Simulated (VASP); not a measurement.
# Hf2CO2 in VASP: single point with PBE+D3(BJ)

Aim: the single point of Hf2CO2 with PBE+D3(BJ).

Program: VASP 6.6.1. These are calculated values, not measurements. Logs are shortened: lines on timing, memory, paths and dates and some standing lists are left out, and cuts for length are marked.

## (1) The cell of the first run

The cell holds a slab with vacuum, 5 atoms: a = 3.286 Å, b = 3.286 Å, c = 25.900 Å, α = 90.00°, β = 90.00°, γ = 120.00°.

## (2) Single point, PBE+D3(BJ)

INCAR

```
SYSTEM = Hf2CO2
PREC = Accurate
ENCUT = 520
EDIFF = 1E-6
ISMEAR = 0
SIGMA = 0.04
LREAL = .FALSE.
LASPH = .TRUE.
NELM = 120
ALGO = Normal
ISIF = 2
LWAVE = .FALSE.
LCHARG = .FALSE.
LDIPOL = .TRUE.
IDIPOL = 3
DIPOL = 0.5 0.5 0.617
GGA = PE
IVDW = 12
NBANDS = 26
GGA_COMPAT = .FALSE.
NELMDL = -8
```

KPOINTS

```
regular mesh
0
G
  12 12 1
  0 0 0
```

POSCAR

```
Hf2CO2
1.0
    3.2860284604      0.0000000000      0.0000000000
   -1.6430142302      2.8457841242      0.0000000000
    0.0000000000      0.0000000000     25.9000000000
O Hf C
2 2 1
Direct
    0.3333333333      0.6666666667      0.5283749542
    0.0000000000      0.0000000000      0.7052416211
    0.0000000000      0.0000000000      0.5632592393
    0.3333333333      0.6666666667      0.6694817185
    0.6666666667      0.3333333333      0.6165516292
```

Potentials or basis: VASP PAW PBE potentials, release 64 (O, Hf_pv, C).

Launch:

```bash
$ cat potpaw_PBE.64/O/POTCAR potpaw_PBE.64/Hf_pv/POTCAR potpaw_PBE.64/C/POTCAR > POTCAR
$ mpirun -np 1 vasp_std > vasp.out
```

OUTCAR:

```text
SYSTEM = Hf2CO2
   PREC = Accurate
   ENCUT = 520
   EDIFF = 1E-6
   ISMEAR = 0
   LREAL = .FALSE.
   LASPH = .TRUE.
   NELM = 120
   ISIF = 2
   GGA = PE
   IVDW = 12
   NELMDL = -8
 IVDW          = 12

 ion  position               nearest neighbor table
   1  0.333  0.667  0.528-   3 2.10   3 2.10   3 2.10
   2  0.000  0.000  0.705-   4 2.11   4 2.11   4 2.11
   3  0.000  0.000  0.563-   1 2.10   1 2.10   1 2.10   5 2.35   5 2.35   5 2.35   4 3.34   4 3.34
                             4 3.34
   4  0.333  0.667  0.669-   2 2.11   2 2.11   2 2.11   5 2.34   5 2.34   5 2.34   3 3.34   3 3.34
                             3 3.34
   5  0.667  0.333  0.617-   4 2.34   4 2.34   4 2.34   3 2.35   3 2.35   3 2.35

  LATTYP: Found a hexagonal cell.
 ALAT       =     3.2860284604
 C/A-ratio  =     7.8818550454

  Lattice vectors:

 A1 = (   3.2860284604,   0.0000000000,   0.0000000000)
 A2 = (  -1.6430142302,   2.8457841242,   0.0000000000)
 A3 = (   0.0000000000,   0.0000000000,  25.9000000000)

Analysis of symmetry for initial positions (statically):
=====================================================================
 Subroutine PRICEL returns:
 Original cell was already a primitive cell.

 Routine SETGRP: Setting up the symmetry group for a
 hexagonal supercell.

 Subroutine GETGRP returns: Found  6 space group operations
 (whereof  6 operations were pure point group operations)
 out of a pool of 24 trial point group operations.

The static configuration has the point symmetry C_3v.

Analysis of symmetry for dynamics (positions and initial velocities):
=====================================================================
 Subroutine PRICEL returns:
 Original cell was already a primitive cell.

 Routine SETGRP: Setting up the symmetry group for a
 hexagonal supercell.

 Subroutine GETGRP returns: Found  6 space group operations
 (whereof  6 operations were pure point group operations)
 out of a pool of 24 trial point group operations.

The dynamic configuration has the point symmetry C_3v.

 Subroutine INISYM returns: Found  6 space group operations
 (whereof  6 operations are pure point group operations),
 and found     1 'primitive' translations

----------------------------------------------------------------------------------------

                                     Primitive cell

  volume of cell :     242.1994

  direct lattice vectors                    reciprocal lattice vectors
     3.286028460  0.000000000  0.000000000     0.304318728  0.175698499  0.000000000
    -1.643014230  2.845784124  0.000000000     0.000000000  0.351396999  0.000000000
     0.000000000  0.000000000 25.900000000     0.000000000  0.000000000  0.038610039

  length of vectors
     3.286028460  3.286028460 25.900000000     0.351396999  0.351396999  0.038610039

  position of ions in fractional coordinates (direct lattice)
     0.333333333  0.666666667  0.528374954
     0.000000000  0.000000000  0.705241621
     0.000000000  0.000000000  0.563259239
     0.333333333  0.666666667  0.669481719
     0.666666667  0.333333333  0.616551629

  ion indices of the primitive-cell ions
   primitive index   ion index
                 1           1
                 2           2
                 3           3
                 4           4
                 5           5

----------------------------------------------------------------------------------------

 KPOINTS: regular mesh

Automatic generation of k-mesh.
 Grid dimensions read from file:
 generate k-points for:   12   12    1

 Generating k-lattice:

  Cartesian coordinates                     Fractional coordinates (reciprocal lattice)
     0.025359894  0.014641542  0.000000000     0.083333333 -0.000000000  0.000000000
     0.000000000  0.029283083  0.000000000     0.000000000  0.083333333  0.000000000
     0.000000000  0.000000000  0.038610039     0.000000000  0.000000000  1.000000000

  Length of vectors
     0.029283083  0.029283083  0.038610039

  Shift w.r.t. Gamma in fractional coordinates (k-lattice)
     0.000000000  0.000000000  0.000000000

 Subroutine IBZKPT returns following result:
 ===========================================

 Found     19 irreducible k-points:

 Following reciprocal coordinates:
            Coordinates               Weight
  0.000000  0.000000  0.000000      1.000000
  0.083333  0.000000  0.000000      6.000000
  0.166667 -0.000000  0.000000      6.000000
  0.250000 -0.000000  0.000000      6.000000
  0.333333 -0.000000  0.000000      6.000000
  0.416667 -0.000000  0.000000      6.000000
[... 11 lines left out ...]
  0.333333  0.250000  0.000000     12.000000
  0.333333  0.333333  0.000000      2.000000
   k-points           NKPTS =     19   k-points in BZ     NKDIM =     19   number of bands    NBANDS=     26
   number of dos      NEDOS =    301   number of ions     NIONS =      5
   total plane-waves  NPLWV = 112896
   dimension x,y,z NGX =    24 NGY =   24 NGZ =  196
   dimension x,y,z NGXF=    48 NGYF=   48 NGZF=  392
   ions per type =               2   2   1
   NGX,Y,Z   is equivalent  to a cutoff of  12.14, 12.14, 12.58 a.u.
   NGXF,Y,Z  is equivalent  to a cutoff of  24.28, 24.28, 25.16 a.u.
 SYSTEM =  Hf2CO2
   PREC   = accura    normal or accurate (medium, high low for compatibility)
   ISTART =      0    job   : 0-new  1-cont  2-samecut
   ICHARG =      2    charge: 1-file 2-atom 10-const
   ISPIN  =      1    spin polarized calculation?
   LNONCOLLINEAR =      F non collinear calculations
   LSORBIT =      F    spin-orbit coupling
   LASPH  =      T    aspherical Exc in radial PAW
   ENCUT  =  520.0 eV  38.22 Ry    6.18 a.u.   6.11  6.11 48.16*2*pi/ulx,y,z
   NELM   =    120;   NELMIN=  2; NELMDL= -8     # of ELM steps
   EDIFF  = 0.1E-05   stopping-criterion for ELM
   LREAL  =      F    real-space projection
   EDIFFG = 0.1E-04   stopping-criterion for IOM
   NSW    =      0    number of steps for IOM
   IBRION =     -1    ionic relax: 0-MD 1-quasi-New 2-CG
   NFREE  =      0    steps in history (QN), initial steepest desc. (CG)
   ISIF   =      2    stress and relaxation
   ISYM   =      2    0-nonsym 1-usesym 2-fastsym
   POTIM  = 0.5000    time-step for ionic-motion
   TEBEG  =    0.0;   TEEND  =   0.0 temperature during run
   PSTRESS=    0.0 pullay stress
   NELECT =      36.0000    total number of electrons
   NUPDOWN=      -1.0000    fix difference up-down
   EMIN   =  10.00;   EMAX   =-10.00  energy-range for DOS
   EFERMI =   0.00;   METHOD = LEGACY
   ISMEAR =     0;   SIGMA  =   0.04  broadening in eV -4-tet -1-fermi 0-gaus
   EFERMI_NEDOS =   21; number of points for ismear=-14 and -15
   IALGO  =     38    algorithm
   IMIX   =      4    mixing-type and parameters
     AMIX     =   0.40;   BMIX     =  1.00
     AMIX_MAG =   1.60;   BMIX_MAG =  1.00
  volume/ion in A,a.u.               =      48.44       326.89
  Fermi-wavevector in a.u.,A,eV,Ry     =   0.867197  1.638766 10.232008  0.752031
  Thomas-Fermi vector in A             =   1.985697
   LORBIT       =      0    0 simple, 1 ext, 2 COOP (PROOUT), +10 PAW based schemes
   GGA     = PE    functional components
   LHFCALC =     F    Hartree Fock is set to
   AEXX    =    0.0000 exact exchange contribution
   IVDW    =    12    specifies the selected vdW correction
   LEPSILON=     F    determine dielectric tensor
   LRPA    =     F    only Hartree local field effects (RPA)
 non-spin polarized calculation
 Gauss-broadening in eV      SIGMA  =   0.04
  energy-cutoff  :      520.00
  volume of cell :      242.20
 maximum number of plane-waves:      6594
   NGX = 13   NGY = 13   NGZ = 97

 dipolmoment           0.000000      0.000000     -0.000001 electrons x Angstroem

 number of electron      36.0000008 magnetization

 dipolmoment           0.000000      0.000000      0.011311 electrons x Angstroem

 Free energy of the ion-electron system (eV)
  ---------------------------------------------------
  ext. energy  EPLUGINS =         0.00000000
  ---------------------------------------------------
  free energy    TOTEN  =       -50.65915081 eV

  energy without entropy =      -50.65915081  energy(sigma->0) =      -50.65915081

 E-fermi :  -2.4148     XC(G=0):  -3.4076

 val. band max:       -2.6398578263   @ k =   0.0000   0.0000   0.0000
 cond. band min:      -1.5697756062   @ k =   0.5000  -0.0000   0.0000
 fundamental gap:      1.0700822201
 Fermi energy:        -2.4147891743

 k-point     1 :       0.0000    0.0000    0.0000
  band No.  band energies     occupation
      1     -33.4499      2.00000
      2     -33.1743      2.00000
      3     -32.9903      2.00000
      4     -32.9903      2.00000
      5     -32.9295      2.00000
      6     -32.9295      2.00000
[... 18 lines left out ...]
     25       1.5965      0.00000
     26       2.5109      0.00000

 k-point     2 :       0.0833    0.0000    0.0000
  band No.  band energies     occupation
      1     -33.4377      2.00000
      2     -33.1807      2.00000
      3     -33.0274      2.00000
      4     -32.9998      2.00000
      5     -32.9713      2.00000
      6     -32.9371      2.00000
[... 18 lines left out ...]
     25       1.7016      0.00000
     26       2.5856      0.00000

 k-point     3 :       0.1667   -0.0000    0.0000
  band No.  band energies     occupation
      1     -33.4036      2.00000
      2     -33.2276      2.00000
      3     -33.1197      2.00000
      4     -33.0609      2.00000
      5     -33.0253      2.00000
      6     -32.9578      2.00000
[... 427 lines left out ...]
 k-point    18 :       0.3333    0.2500    0.0000
  band No.  band energies     occupation
      1     -33.5393      2.00000
      2     -33.4729      2.00000
      3     -33.3093      2.00000
      4     -33.2224      2.00000
      5     -33.1856      2.00000
      6     -33.1164      2.00000
[... 18 lines left out ...]
     25       4.1523      0.00000
     26       5.0481      0.00000

 k-point    19 :       0.3333    0.3333    0.0000
  band No.  band energies     occupation
      1     -33.5087      2.00000
      2     -33.4474      2.00000
      3     -33.3700      2.00000
      4     -33.2637      2.00000
      5     -33.1729      2.00000
      6     -33.1268      2.00000
[... 18 lines left out ...]
     25       4.5624      0.00000
     26       4.6025      0.00000

------------------------ aborting loop because EDIFF is reached ----------------------------------------

 vacuum level on the upper side and lower side of the slab       (xc-potential included)         0.027        -0.191

 Edisp (eV)   -0.91461

 E8    (eV) :    -0.4347

  FORCE on cell =-STRESS in cart. coord.  units (eV):
  Direction    XX          YY          ZZ          XY          YZ          ZX
  --------------------------------------------------------------------------------------
  -------------------------------------------------------------------------------------
  Total      -2.26603    -2.26603    -0.46659     0.00000     0.00000     0.00000
  in kB     -14.99003   -14.99003    -3.08657     0.00000     0.00000     0.00000
  external pressure =      -11.02 kB  Pullay stress =        0.00 kB

 VOLUME and BASIS-vectors are now :
 -----------------------------------------------------------------------------
  energy-cutoff  :      520.00
  volume of cell :      242.20
      direct lattice vectors                 reciprocal lattice vectors
     3.286028460  0.000000000  0.000000000     0.304318728  0.175698499  0.000000000
    -1.643014230  2.845784124  0.000000000     0.000000000  0.351396999  0.000000000
     0.000000000  0.000000000 25.900000000     0.000000000  0.000000000  0.038610039

 POSITION                                       TOTAL-FORCE (eV/Angst)
 -----------------------------------------------------------------------------------
     -0.00000      1.89719     13.68491        -0.000000      0.000000     -0.133211
      0.00000      0.00000     18.26576         0.000000     -0.000000     -0.172707
      0.00000      0.00000     14.58841         0.000000     -0.000000      0.303358
     -0.00000      1.89719     17.33958         0.000000     -0.000000      0.074408
      1.64301      0.94859     15.96869         0.000000     -0.000000     -0.071848
 -----------------------------------------------------------------------------------
    total drift:                                0.000000     -0.000000     -0.000076

  FREE ENERGIE OF THE ION-ELECTRON SYSTEM (eV)
  ---------------------------------------------------
  free  energy   TOTEN  =       -51.5737563553 eV

  energy  without entropy=      -51.5737563553  energy(sigma->0) =      -51.57375636

 vacuum level on the upper side and lower side of the slab         2.647         2.427
```

Run time: 2.8 min. Hardware: 1 thread of Intel Xeon (Emerald Rapids), shared host; peak memory 0.4 GiB.

What came out:

```yaml
Free_energy: -51.5738 eV
Largest_force: 0.303 eV/Å
Band_gap_on_the_k_mesh: 1.07 eV (least direct gap 2.24 eV)
Dispersion_energy_per_atom: -0.183 eV
```

Forces on the atoms (eV/Å):
```
O    0.000  0.000 -0.133
O    0.000  0.000 -0.173
Hf   0.000  0.000  0.303
Hf   0.000  0.000  0.074
C    0.000  0.000 -0.072
```

Caveat: spin-orbit coupling is left out, which moves the levels of the heavy elements.
